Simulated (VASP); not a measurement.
These are LDA (Ceperley-Alder, Perdew-Zunger), VASP's LDA PAW potentials (set 64) (plane waves; VASP 6.6.1) values and carry that method's errors.

The input files of a VASP run:

### KPOINTS
```
Automatic mesh
0
Gamma
9 9 9
0 0 0
```

INCAR:
```
! general
SYSTEM  = PbSe
PREC    = Accurate
ENCUT   = 400
LREAL   = .FALSE.
LASPH   = .TRUE.

! electronic loop
EDIFF   = 1E-7
NELM    = 100
ALGO    = Normal
LMAXMIX = 4

! smearing
ISMEAR  = 0
SIGMA   = 0.05

! ions
ISIF    = 2

! output
LWAVE   = .TRUE.
LCHARG  = .FALSE.
LORBIT  = 11
```

**POSCAR**
```
PbSe
1
    0.0000000000     2.8954271927     2.8954271927
    2.8954271927     0.0000000000     2.8954271927
    2.8954271927     2.8954271927     0.0000000000
Pb Se
1 1
Direct
  0.0000000000   0.0000000000   0.0000000000
  0.5000000000   0.5000000000   0.5000000000
```

**KPOINTS_OPT**
```
k-points along high-symmetry lines
16
Line-mode
Reciprocal
  0.000000   0.000000   0.000000 ! GAMMA
  0.500000   0.000000   0.500000 ! X

  0.500000   0.000000   0.500000 ! X
  0.625000   0.250000   0.625000 ! U

  0.375000   0.375000   0.750000 ! K
  0.000000   0.000000   0.000000 ! GAMMA

  0.000000   0.000000   0.000000 ! GAMMA
  0.500000   0.500000   0.500000 ! L

  0.500000   0.500000   0.500000 ! L
  0.500000   0.250000   0.750000 ! W

  0.500000   0.250000   0.750000 ! W
  0.500000   0.000000   0.500000 ! X
```

POTCAR, in this order: Pb_d Se (LDA.64 set). Program: vasp_std.

Output

**OSZICAR**
```
       N       E                     dE             d eps       ncg     rms          rms(c)
DAV:   1     0.141784831156E+03    0.14178E+03   -0.86513E+03  1000   0.128E+03
DAV:   2     0.809504130168E+00   -0.14098E+03   -0.13806E+03  1034   0.327E+02
DAV:   3    -0.927631343990E+01   -0.10086E+02   -0.10049E+02  1304   0.949E+01
DAV:   4    -0.947942856627E+01   -0.20312E+00   -0.20301E+00  1074   0.155E+01
DAV:   5    -0.948590648308E+01   -0.64779E-02   -0.64779E-02  1330   0.269E+00    0.355E+00
DAV:   6    -0.928625575648E+01    0.19965E+00   -0.46682E-01  1504   0.676E+00    0.220E+00
DAV:   7    -0.927428722796E+01    0.11969E-01   -0.90972E-02  1162   0.194E+00    0.964E-01
DAV:   8    -0.927292620032E+01    0.13610E-02   -0.78410E-03  1222   0.122E+00    0.781E-02
DAV:   9    -0.927277557830E+01    0.15062E-03   -0.96137E-04  1346   0.402E-01    0.519E-02
DAV:  10    -0.927278478697E+01   -0.92087E-05   -0.85319E-05  1088   0.869E-02    0.150E-02
DAV:  11    -0.927278201828E+01    0.27687E-05   -0.20058E-05  1442   0.571E-02    0.127E-02
DAV:  12    -0.927278218211E+01   -0.16383E-06   -0.15690E-06  1280   0.131E-02    0.212E-03
DAV:  13    -0.927278213469E+01    0.47424E-07   -0.80889E-08   616   0.464E-03
   1 F= -.92727821E+01 E0= -.92727821E+01  d E =-.144606E-17
       N       E                     dE             ncg
       N       E                     dE             ncg
       N       E                     dE             ncg
```

File OUTCAR:
```
------------------------ aborting loop because EDIFF is reached ----------------------------------------
  FORCE on cell =-STRESS in cart. coord.  units (eV):
  Direction    XX          YY          ZZ          XY          YZ          ZX
  --------------------------------------------------------------------------------------
  Total        2.9955119      2.9955119      2.9955119      0.0000000      0.0000000     -0.0000000
  in kB       98.8584248     98.8584248     98.8584248      0.0000000      0.0000000     -0.0000000
  external PRESSURE =      98.8584248 kB  Pullay stress =       0.0000000 kB
  volume of cell :       48.55
      direct lattice vectors                 reciprocal lattice vectors
     0.000000000  2.895427193  2.895427193    -0.172686090  0.172686090  0.172686090
     2.895427193  0.000000000  2.895427193     0.172686090 -0.172686090  0.172686090
     2.895427193  2.895427193  0.000000000     0.172686090  0.172686090 -0.172686090
  FREE ENERGIE OF THE ION-ELECTRON SYSTEM (eV)
  ---------------------------------------------------
  free  energy   TOTEN  =        -9.2727821347 eV

  energy  without entropy=       -9.2727821347  energy(sigma->0) =       -9.27278213

 total charge

# of ion       s       p       d       tot
------------------------------------------
    1        1.466   0.670   9.854  11.990
    2        1.482   2.370   0.034   3.885
--------------------------------------------------
tot          2.948   3.039   9.888  15.875
```
(Selected blocks of OUTCAR.)

The compound is PbSe in the rock salt structure. This cell is one point of a volume scan, at 0.88 of the reference volume.
